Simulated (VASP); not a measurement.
Given:

```yaml
crystal:
  lattice:
    - [-1.95097, 1.95097, 6.32505]
    - [1.95097, -1.95097, 6.32505]
    - [1.95097, 1.95097, -6.32505]
  atoms:
    - { symbol: Ba, position: [0.00000, 0.00000, 0.00000] }
    - { symbol: Cu, position: [0.75000, 0.25000, 0.50000] }
    - { symbol: Cu, position: [0.25000, 0.75000, 0.50000] }
    - { symbol: S, position: [0.64101, 0.64101, 0.00000] }
    - { symbol: S, position: [0.35899, 0.35899, 0.00000] }
```

These are PBE GGA, VASP's PBE PAW potentials (set 64) (plane waves; VASP) values and carry that method's errors. Settings: 400 eV cut-off, 6×6×6 Γ-centred mesh, Gaussian smearing of 0.050 eV, potentials Ba_sv Cu S.

What does the run give for the energy per atom (σ→0), pressure, largest force?

```yaml
energy per atom (σ→0): -4.438 eV/atom
pressure: 1.26 GPa
largest_force: 0.226 eV/Å
```

Only differences to runs with the same potentials and settings are physical.

The structure comes from a computed database's BaCu2S2 entry (I4/mmm); how it stands against other phases isn't given here. The cell was not relaxed at this level.
